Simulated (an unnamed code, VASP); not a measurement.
# Cross-check of GeSe2 between VASP and the unnamed code, part 2 of 2

One calculation is typed for both programs; each brings its own data sets. How far apart do they land? The cell is taken from a series of runs on this material, whose earlier steps may have relaxed, scaled, displaced or heated it; both programs get it as it stands.

VASP 6.6.1 and the unnamed code.

So far: The structure; the unnamed code: zone-centre phonons, PBE.

## Step 3: VASP: zone-centre phonons, PBE

Level of this step: PBE; plane waves and PAW (Ge_d, Se) (VASP).

The same cell, functional, mesh and smearing now go to VASP, with its own data sets.

Lines of VASP's logs that name or quote its potential files are left out.

File INCAR:

```
SYSTEM = GeSe2
PREC = Accurate
ENCUT = 500
EDIFF = 1E-08
NELM = 120
ISMEAR = 1
SIGMA = 0.2
LREAL = .FALSE.
ALGO = Normal
GGA = PE
NBANDS = 19
LORBIT = 11
LWAVE = .FALSE.
LCHARG = .FALSE.
ISIF = 2
IBRION = 8
LASPH = .TRUE.
GGA_COMPAT = .FALSE.
NELMDL = -8
KPAR = 2
```

File POSCAR:

```
GeSe2
1.0
    3.5341328992      0.0000000000      0.0000000000
   -1.7670664496      3.1524683372      0.0000000000
    0.0000000000      0.0000000000     30.4600000000
Ge Se
1 2
Direct
    0.3335186539      0.6670373077      0.3282994091
    0.6665740065      0.3331480128      0.3833626627
    0.6665740065      0.3331480128      0.2732361555
```

File KPOINTS:

```
Automatic mesh
0
Gamma
15 15 1
0 0 0
```

Potentials, in the order of the species: Ge_d and Se (PBE family, release 64).

On the command line:

```console
mpirun -np 2 vasp_std
```

Numbers of over 12 decimals in the logs are rounded to 6 here.

What it wrote:

```text
[banner, memory and clock lines left out]
running    2 mpi-ranks, on    1 nodes
 distrk:  each k-point on    1 cores,    2 groups
 distr:  one band on    1 cores,    1 groups

 POSCAR found type information on POSCAR GeSe
 POSCAR found :  2 types and       3 ions
 LDA part: xc-table for (Slater+PW92), standard interpolation
 POSCAR, INCAR and KPOINTS ok, starting setup
 FFT: planning ... GRIDC
 FFT: planning ... GRID_SOFT
 FFT: planning ... GRID
 WAVECAR not read
 entering main loop
       N       E                     dE             d eps       ncg     rms          rms(c)
DAV:   1     0.178833071631E+03    0.17883E+03   -0.10672E+04  2760   0.117E+03
DAV:   2     0.126451835891E+02   -0.16619E+03   -0.16145E+03  3307   0.227E+02
DAV:   3    -0.103625131129E+02   -0.23008E+02   -0.22825E+02  3232   0.103E+02
DAV:   4    -0.111363880645E+02   -0.77387E+00   -0.77029E+00  3329   0.241E+01
DAV:   5    -0.111681927749E+02   -0.31805E-01   -0.31802E-01  3621   0.459E+00
DAV:   6    -0.111685295000E+02   -0.33673E-03   -0.33672E-03  3441   0.417E-01
DAV:   7    -0.111685518976E+02   -0.22398E-04   -0.22397E-04  3716   0.105E-01
DAV:   8    -0.111685522733E+02   -0.37573E-06   -0.37577E-06  3525   0.109E-02    0.415E+00
DAV:   9    -0.110256538094E+02    0.14290E+00   -0.33902E-01  3553   0.596E+00    0.259E+00
DAV:  10    -0.110082469940E+02    0.17407E-01   -0.11790E-01  2590   0.175E+00    0.330E-01
DAV:  11    -0.110083276007E+02   -0.80607E-04   -0.89994E-03  2881   0.782E-01    0.184E-01
DAV:  12    -0.110083777764E+02   -0.50176E-04   -0.71389E-04  2857   0.174E-01    0.704E-02
DAV:  13    -0.110084373396E+02   -0.59563E-04   -0.25018E-04  2999   0.102E-01    0.254E-02
DAV:  14    -0.110084819489E+02   -0.44609E-04   -0.49664E-05  2574   0.508E-02    0.109E-02
[...]
DAV:  21    -0.110085842550E+02   -0.10528E-05   -0.67701E-09  2754   0.684E-04    0.214E-04
DAV:  22    -0.110085855968E+02   -0.13418E-05   -0.14619E-08  2384   0.469E-04    0.999E-05
DAV:  23    -0.110085860392E+02   -0.44237E-06   -0.52162E-09  2579   0.420E-04    0.121E-04
DAV:  24    -0.110085862578E+02   -0.21861E-06   -0.25643E-10  2551   0.176E-04    0.418E-05
DAV:  25    -0.110085863951E+02   -0.13728E-06    0.93161E-10  2298   0.160E-04    0.531E-05
DAV:  26    -0.110085864712E+02   -0.76156E-07    0.13388E-09  2415   0.992E-05    0.178E-05
DAV:  27    -0.110085864914E+02   -0.20130E-07    0.17215E-09  2166   0.641E-05    0.102E-05
DAV:  28    -0.110085864943E+02   -0.29277E-08    0.18512E-09  1848   0.388E-05
   1 F= -.11008586E+02 E0= -.11010950E+02  d E =0.709053E-02
 Linear response reoptimize wavefunctions to high precision
DAV:   1    -0.110085864960E+02   -0.17017E-08    0.18565E-09  2158   0.260E-05
DAV:   2    -0.110085864960E+02    0.20009E-10    0.18597E-09  1664   0.160E-05
DAV:   3    -0.110085864959E+02    0.21828E-10    0.18557E-09  1522   0.122E-05
 Linear response DOF=           6
 Linear response progress:
  Degree of freedom:   1/  6
       N       E                     dE             d eps       ncg     rms          rms(c)
RMM:   1    -0.183495806911E+00   -0.18350E+00    0.65322E+00  4869   0.534E+01
RMM:   2    -0.189400780889E+00   -0.59050E-02   -0.10146E-02  7995   0.738E-01    0.523E-02
RMM:   3    -0.189332675052E+00    0.68106E-04   -0.62692E-04  8432   0.218E-01    0.322E-02
RMM:   4    -0.189056089240E+00    0.27659E-03   -0.81695E-05  8528   0.915E-02    0.325E-03
RMM:   5    -0.189059669011E+00   -0.35798E-05   -0.12834E-05  9144   0.351E-02    0.176E-03
RMM:   6    -0.189070861992E+00   -0.11193E-04   -0.26449E-06  9263   0.138E-02    0.560E-04
RMM:   7    -0.189074702103E+00   -0.38401E-05   -0.58711E-07  9269   0.511E-03    0.234E-04
RMM:   8    -0.189075214690E+00   -0.51259E-06   -0.31041E-07  9219   0.228E-03    0.406E-05
RMM:   9    -0.189075567473E+00   -0.35278E-06   -0.24032E-07  9522   0.938E-04    0.257E-05
RMM:  10    -0.189075667888E+00   -0.10042E-06   -0.13173E-07  9345   0.447E-04    0.652E-06
RMM:  11    -0.189075753523E+00   -0.85635E-07   -0.11334E-07  9704   0.214E-04    0.477E-06
RMM:  12    -0.189075808675E+00   -0.55152E-07   -0.63029E-08  9806   0.111E-04    0.122E-06
RMM:  13    -0.189075792480E+00    0.16195E-07   -0.42876E-08  9161   0.593E-05    0.224E-06
RMM:  14    -0.189075814140E+00   -0.21659E-07   -0.27949E-08  9117   0.338E-05    0.651E-07
RMM:  15    -0.189075812873E+00    0.12669E-08   -0.20156E-08  6741   0.199E-05    0.108E-06
 first order change of Fermi-energy  -0.12551E-04
 force on displaced ion       1 direction 1 :  -3.004   0.000   0.000
 Linear response progress:
  Degree of freedom:   2/  6
       N       E                     dE             d eps       ncg     rms          rms(c)
RMM:   1    -0.183824260847E+00   -0.18382E+00    0.64727E+00  2756   0.533E+01
RMM:   2    -0.189778464258E+00   -0.59542E-02   -0.10297E-02  4513   0.742E-01    0.523E-02
RMM:   3    -0.189713271416E+00    0.65193E-04   -0.65236E-04  4727   0.221E-01    0.322E-02
RMM:   4    -0.189442006461E+00    0.27126E-03   -0.83406E-05  4883   0.935E-02    0.353E-03
RMM:   5    -0.189442384093E+00   -0.37763E-06   -0.15021E-05  5232   0.362E-02    0.180E-03
RMM:   6    -0.189452484137E+00   -0.10100E-04   -0.19586E-06  5220   0.142E-02    0.600E-04
RMM:   7    -0.189456475953E+00   -0.39918E-05   -0.27244E-07  5271   0.553E-03    0.240E-04
[...]
RMM:  16    -0.189457451734E+00    0.70880E-08   -0.66881E-10  4973   0.190E-05    0.786E-07
 first order change of Fermi-energy  -0.58751E-01
 force on displaced ion       1 direction 2 :   0.000  -2.657   0.000
 Linear response progress:
  Degree of freedom:   3/  6
       N       E                     dE             d eps       ncg     rms          rms(c)
RMM:   1    -0.209283834943E+00   -0.20928E+00    0.63322E+00  2765   0.545E+01
RMM:   2    -0.215008636979E+00   -0.57248E-02   -0.11749E-02  4469   0.758E-01    0.101E-01
RMM:   3    -0.214739446868E+00    0.26919E-03   -0.86805E-04  4783   0.251E-01    0.736E-02
RMM:   4    -0.214550136827E+00    0.18931E-03   -0.22647E-04  4914   0.110E-01    0.401E-02
RMM:   5    -0.214322355043E+00    0.22778E-03   -0.71749E-05  4974   0.669E-02    0.879E-03
RMM:   6    -0.214334912643E+00   -0.12558E-04   -0.14531E-05  5386   0.229E-02    0.373E-03
RMM:   7    -0.214369975623E+00   -0.35063E-04   -0.33222E-06  5180   0.893E-03    0.945E-04
RMM:   8    -0.214369753991E+00    0.22163E-06   -0.34534E-07  5185   0.421E-03    0.437E-04
RMM:   9    -0.214372812660E+00   -0.30587E-05   -0.50301E-07  5271   0.203E-03    0.126E-04
RMM:  10    -0.214373725586E+00   -0.91293E-06   -0.71411E-08  5285   0.111E-03    0.677E-05
RMM:  11    -0.214374026583E+00   -0.30100E-06   -0.64596E-07  5176   0.681E-04    0.492E-05
RMM:  12    -0.214373846486E+00    0.18010E-06   -0.34331E-07  5253   0.448E-04    0.142E-05
RMM:  13    -0.214373871996E+00   -0.25510E-07   -0.32427E-07  5459   0.243E-04    0.103E-05
RMM:  14    -0.214373912923E+00   -0.40927E-07   -0.21872E-07  5301   0.189E-04    0.626E-06
RMM:  15    -0.214373916476E+00   -0.35532E-08   -0.12478E-07  5532   0.106E-04    0.530E-06
RMM:  16    -0.214374008229E+00   -0.91753E-07   -0.99754E-08  5269   0.848E-05    0.225E-06
RMM:  17    -0.214374000214E+00    0.80150E-08   -0.59957E-08  5391   0.473E-05    0.158E-06
 first order change of Fermi-energy   0.68616E-03
 force on displaced ion       1 direction 3 :   0.000  -0.038  -5.403
 Linear response progress:
  Degree of freedom:   4/  6
       N       E                     dE             d eps       ncg     rms          rms(c)
RMM:   1    -0.744315532434E-01   -0.74432E-01    0.46962E-02  9591   0.127E+00
RMM:   2    -0.743659548439E-01    0.65598E-04   -0.37412E-03  7496   0.323E-01    0.887E-02
RMM:   3    -0.745975072414E-01   -0.23155E-03   -0.16100E-04  7719   0.731E-02    0.468E-02
RMM:   4    -0.749133992895E-01   -0.31589E-03   -0.53623E-05  8526   0.427E-02    0.659E-03
RMM:   5    -0.749193385879E-01   -0.59393E-05   -0.20591E-06  8806   0.903E-03    0.216E-03
RMM:   6    -0.749178194060E-01    0.15192E-05   -0.11664E-07  8745   0.266E-03    0.110E-03
RMM:   7    -0.749192999681E-01   -0.14806E-05    0.10124E-07  8746   0.992E-04    0.681E-04
RMM:   8    -0.749236956967E-01   -0.43957E-05    0.12617E-07  8729   0.687E-04    0.117E-04
RMM:   9    -0.749243493775E-01   -0.65368E-06    0.11962E-07  9139   0.184E-04    0.480E-05
RMM:  10    -0.749242209502E-01    0.12843E-06    0.71949E-08  8731   0.895E-05    0.994E-06
RMM:  11    -0.749242941076E-01   -0.73157E-07    0.28903E-08  9374   0.247E-05    0.577E-06
RMM:  12    -0.749243444517E-01   -0.50344E-07    0.49118E-09  8730   0.112E-05    0.105E-06
RMM:  13    -0.749243450175E-01   -0.56571E-09    0.49496E-09  7616   0.257E-06    0.384E-07
 first order change of Fermi-energy  -0.59745E-04
 force on displaced ion       2 direction 1 :   0.609   0.008   0.000
 Linear response progress:
  Degree of freedom:   5/  6
       N       E                     dE             d eps       ncg     rms          rms(c)
RMM:   1    -0.753611071846E-01   -0.75361E-01    0.47542E-02  5423   0.127E+00
RMM:   2    -0.752124705256E-01    0.14864E-03   -0.38620E-03  4276   0.325E-01    0.899E-02
RMM:   3    -0.754396510516E-01   -0.22718E-03   -0.15771E-04  4430   0.718E-02    0.473E-02
RMM:   4    -0.757480021109E-01   -0.30835E-03   -0.57161E-05  4866   0.423E-02    0.121E-02
RMM:   5    -0.757578757303E-01   -0.98736E-05   -0.48737E-06  4851   0.107E-02    0.521E-03
RMM:   6    -0.757601818305E-01   -0.23061E-05   -0.84666E-07  4905   0.586E-03    0.116E-03
RMM:   7    -0.757627869580E-01   -0.26051E-05   -0.34403E-08  5060   0.138E-03    0.481E-04
RMM:   8    -0.757677395883E-01   -0.49526E-05   -0.40593E-08  4900   0.706E-04    0.834E-05
RMM:   9    -0.757680127973E-01   -0.27321E-06   -0.13276E-08  4977   0.203E-04    0.323E-05
RMM:  10    -0.757679251015E-01    0.87696E-07   -0.11106E-08  4951   0.903E-05    0.960E-06
RMM:  11    -0.757679803454E-01   -0.55244E-07   -0.19573E-08  5103   0.331E-05    0.598E-06
RMM:  12    -0.757680366982E-01   -0.56353E-07   -0.10368E-09  5122   0.257E-05    0.288E-06
RMM:  13    -0.757680433653E-01   -0.66670E-08    0.17859E-09  5169   0.148E-05    0.232E-06
 first order change of Fermi-energy   0.29538E-01
 force on displaced ion       2 direction 2 :   0.000   0.796   0.140
 Linear response progress:
  Degree of freedom:   6/  6
       N       E                     dE             d eps       ncg     rms          rms(c)
RMM:   1    -0.121018928226E+00   -0.12102E+00    0.57879E-02  5081   0.147E+00
RMM:   2    -0.119131850398E+00    0.18871E-02   -0.59411E-03  4572   0.356E-01    0.904E-02
RMM:   3    -0.119119100597E+00    0.12750E-04   -0.18988E-04  4671   0.733E-02    0.533E-02
RMM:   4    -0.119120971917E+00   -0.18713E-05   -0.95078E-05  4727   0.379E-02    0.370E-02
RMM:   5    -0.119116949495E+00    0.40224E-05   -0.24783E-05  4861   0.231E-02    0.787E-03
RMM:   6    -0.119134336665E+00   -0.17387E-04   -0.90112E-07  4603   0.732E-03    0.292E-03
RMM:   7    -0.119138463913E+00   -0.41272E-05   -0.21696E-07  4905   0.341E-03    0.549E-04
RMM:   8    -0.119138255030E+00    0.20888E-06   -0.15003E-08  4638   0.158E-03    0.338E-04
RMM:   9    -0.119139991420E+00   -0.17364E-05   -0.68297E-08  4996   0.109E-03    0.163E-04
RMM:  10    -0.119141645850E+00   -0.16544E-05   -0.33897E-08  4751   0.666E-04    0.104E-04
RMM:  11    -0.119142821352E+00   -0.11755E-05   -0.75506E-08  5133   0.452E-04    0.675E-05
RMM:  12    -0.119143179080E+00   -0.35773E-06   -0.13318E-07  4838   0.300E-04    0.304E-05
RMM:  13    -0.119143233659E+00   -0.54579E-07   -0.43845E-08  5200   0.149E-04    0.195E-05
RMM:  14    -0.119143227456E+00    0.62030E-08   -0.97831E-09  5264   0.990E-05    0.854E-06
 first order change of Fermi-energy   0.70174E-02
 force on displaced ion       2 direction 3 :   0.000   0.136  -6.368
 Linear response finished
```

OUTCAR, selected parts (step 3):

```text
ion  position               nearest neighbor table
   1  0.334  0.667  0.328-   3 2.65   2 2.65   3 2.65   2 2.65   3 2.69   2 2.69
   2  0.667  0.333  0.383-   1 2.65   1 2.65   1 2.69
   3  0.667  0.333  0.273-   1 2.65   1 2.65   1 2.69

  LATTYP: Found a base centered orthorhombic cell.
 ALAT       =     3.5341328992
 B/A-ratio  =     1.7840123318
 C/A-ratio  =     8.6188043486

 Subroutine GETGRP returns: Found  4 space group operations
 (whereof  2 operations were pure point group operations)

The static configuration has the point symmetry C_1h.
 The point group associated with its full space group is C_2v.

 Found     64 irreducible k-points:

   k-points           NKPTS =     64   k-points in BZ     NKDIM =     64   number of bands    NBANDS=     19

   dimension x,y,z NGX =    28 NGY =   28 NGZ =  224
   dimension x,y,z NGXF=    56 NGYF=   56 NGZF=  448

   ENCUT  =  500.0 eV  36.75 Ry    6.06 a.u.   6.44  6.59 55.54*2*pi/ulx,y,z

   NELECT =      26.0000    total number of electrons

 k-points in reciprocal lattice and weights: Automatic mesh
   0.00000000  0.00000000  0.00000000       0.004
   0.06666667  0.00000000  0.00000000       0.018
   0.13333333  0.00000000  0.00000000       0.018
   0.20000000  0.00000000  0.00000000       0.018
   0.26666667  0.00000000  0.00000000       0.018
   0.33333333  0.00000000  0.00000000       0.018
   0.40000000  0.00000000  0.00000000       0.018
   0.46666667  0.00000000  0.00000000       0.018
   0.00000000  0.06666667  0.00000000       0.009
[...]
0.00000000  0.46666667  0.00000000       0.009
   0.06666667  0.46666667  0.00000000       0.009

 average (electrostatic) potential at core
       1 -83.3025       2 -61.7986       3 -61.7986

  Total       -0.3985889     -1.2371875      0.0331210      0.0000000      0.0000000      0.0000000
  in kB       -1.8817949     -5.8409378      0.1563688      0.0000000      0.0000000      0.0000000
  external PRESSURE =      -2.5221213 kB  Pullay stress =       0.0000000 kB

  energy-cutoff  :      500.00
  volume of cell :      339.36
      direct lattice vectors                 reciprocal lattice vectors
     3.534132899  0.000000000  0.000000000     0.282954837  0.158605875  0.000000000
    -1.767066450  3.152468337  0.000000000     0.000000000  0.317211751  0.000000000
     0.000000000  0.000000000 30.460000000     0.000000000  0.000000000  0.032829941

 POSITION                                       TOTAL-FORCE (eV/Angst)
 -----------------------------------------------------------------------------------
      0.00000      2.10281     10.00000         0.000000      0.001024      0.000000
      1.76707      1.05024     11.67723        -0.000000     -0.000512      0.014890
      1.76707      1.05024      8.32277        -0.000000     -0.000512     -0.014890
 -----------------------------------------------------------------------------------
    total drift:                               -0.000003      0.001000     -0.000177

 Eigenvectors and eigenvalues of the dynamical matrix
 ----------------------------------------------------

   1 f  =    5.571871 THz    35.009101 2PiTHz  185.857625 cm-1    23.043398 meV
             X         Y         Z           dx          dy          dz
      0.000000  2.102814 10.000000    -0.000000   -0.044473   -0.000000
      1.767066  1.050239 11.677227     0.000000    0.021571   -0.706078
      1.767066  1.050239  8.322773     0.000000    0.021571    0.706078

   2 f  =    5.159501 THz    32.418103 2PiTHz  172.102438 cm-1    21.337973 meV
             X         Y         Z           dx          dy          dz
      0.000000  2.102814 10.000000    -0.000000   -0.000000    0.826581
      1.767066  1.050239 11.677227     0.000000    0.010618   -0.397831
      1.767066  1.050239  8.322773     0.000000   -0.010618   -0.397831

   3 f  =    3.847226 THz    24.172835 2PiTHz  128.329652 cm-1    15.910842 meV
             X         Y         Z           dx          dy          dz
      0.000000  2.102814 10.000000     0.826573   -0.000000   -0.000000
      1.767066  1.050239 11.677227    -0.397981    0.000000   -0.000000
      1.767066  1.050239  8.322773    -0.397981    0.000000   -0.000000

   4 f  =    3.600962 THz    22.625510 2PiTHz  120.115153 cm-1    14.892374 meV
             X         Y         Z           dx          dy          dz
      0.000000  2.102814 10.000000     0.000000    0.827655    0.000000
      1.767066  1.050239 11.677227    -0.000000   -0.395019   -0.038133
      1.767066  1.050239  8.322773    -0.000000   -0.395019    0.038133

   5 f/i=    0.007480 THz     0.047000 2PiTHz    0.249518 cm-1     0.030936 meV
             X         Y         Z           dx          dy          dz
      0.000000  2.102814 10.000000     0.562830   -0.000000    0.000000
      1.767066  1.050239 11.677227     0.584475   -0.000000    0.000000
      1.767066  1.050239  8.322773     0.584475   -0.000000    0.000000

   6 f/i=    0.007838 THz     0.049248 2PiTHz    0.261451 cm-1     0.032416 meV
             X         Y         Z           dx          dy          dz
      0.000000  2.102814 10.000000    -0.000000   -0.559473   -0.000000
      1.767066  1.050239 11.677227    -0.000000   -0.586084   -0.000286
      1.767066  1.050239  8.322773    -0.000000   -0.586084    0.000286

   7 f/i=    0.009102 THz     0.057189 2PiTHz    0.303605 cm-1     0.037642 meV
             X         Y         Z           dx          dy          dz
      0.000000  2.102814 10.000000    -0.000000   -0.000000    0.562681
      1.767066  1.050239 11.677227    -0.000000    0.000016    0.584547
      1.767066  1.050239  8.322773    -0.000000   -0.000016    0.584547

   8 f/i=    2.908755 THz    18.276249 2PiTHz   97.025636 cm-1    12.029640 meV
             X         Y         Z           dx          dy          dz
      0.000000  2.102814 10.000000    -0.000000    0.000000   -0.000000
      1.767066  1.050239 11.677227     0.707107    0.000000   -0.000000
      1.767066  1.050239  8.322773    -0.707107   -0.000000   -0.000000

   9 f/i=    3.002200 THz    18.863376 2PiTHz  100.142596 cm-1    12.416094 meV
             X         Y         Z           dx          dy          dz
      0.000000  2.102814 10.000000     0.000000   -0.000000    0.012427
      1.767066  1.050239 11.677227     0.000000   -0.707027   -0.005961
      1.767066  1.050239  8.322773    -0.000000    0.707027   -0.005961

 ELASTIC MODULI CONTR FROM IONIC RELAXATION (kBar)
 Direction    XX          YY          ZZ          XY          YZ          ZX
 --------------------------------------------------------------------------------
 XX          -9.2128     -6.4938    -47.2709      0.0000     -0.0000      0.0000
 YY          -6.4938     -4.6205    -34.2997      0.0000     -0.0000      0.0000
 ZZ         -47.2709    -34.2997   -264.7726      0.0000     -0.0000      0.0000
 XY           0.0000      0.0000      0.0000     -0.0010     -0.0000     -0.0000
 YZ          -0.0000     -0.0000     -0.0000     -0.0000     -0.0457     -0.0000
 ZX           0.0000      0.0000      0.0000      0.0000     -0.0000     -0.0000
 --------------------------------------------------------------------------------
```

## Step 4: Comparison

Known differences besides the potentials themselves: the unnamed code cuts the interaction across the vacuum, VASP repeats the sheet without a dipole correction; the data sets hold 46 valence electrons in the unnamed code (on its PAW soft_1 files) and 26 in VASP; the cutoff is 420 eV in the unnamed code and 500 eV in VASP. Total energies have different zeros and are not compared.

Compared:

| quantity | unnamed code | VASP | difference |
| --- | --- | --- | --- |
| optical mode 1 (imaginary, printed as negative) (cm⁻¹) | -100.1 | -100.1 | 0.0 |
| optical mode 2 (imaginary, printed as negative) (cm⁻¹) | -96.8 | -97.0 | +0.3 |
| optical mode 3 (cm⁻¹) | 119.3 | 120.1 | -0.69 % |
| optical mode 4 (cm⁻¹) | 128.4 | 128.3 | +0.04 % |
| optical mode 5 (cm⁻¹) | 172.2 | 172.1 | +0.03 % |
| optical mode 6 (cm⁻¹) | 185.4 | 185.9 | -0.26 % |

Modes are paired by rising frequency, not by their patterns, so a pair may set unlike modes beside each other; they are those without the splitting of longitudinal modes. Where the cell holds vacuum, a pressure given here is an average over it and none of the material.

## Step 5: Results

```json
{"r.m.s. difference of the optical zone-centre modes, each program's sorted by frequency (zone-centre phonons, PBE)": "0.41 cm⁻¹", "difference in optical mode 3 (zone-centre phonons, PBE)": "-0.7 %"}
```

In words: The r.m.s. difference of the optical zone-centre modes, each program's sorted by frequency is 0.41 cm⁻¹ (zone-centre phonons, PBE). The data sets hold unlike numbers of valence electrons (46 in the unnamed code and 26 in VASP), so part of the differences may come from the potentials. Among the rows given in per cent, the largest difference of the zone-centre phonons, PBE pair is in optical mode 3, -0.7 %. Such differences can come from data sets, numerical settings and the points named under the comparisons, not from the functional's error against experiment.

[Lines on the potential files, build, host, timing and source positions are cut from VASP's logs without a mark.]

[Logs are printed without paths, hosts, clocks, repeated set-up lines and the standing remarks that a program may print on its own settings, such as how far it seeks lower states.]

[Hosts, paths, dates, database ids (printed as entryN), source tags and the programs' standing remarks are cut or masked in the printed files.]

[VASP runs that did not converge can be left out without a line of their own.]
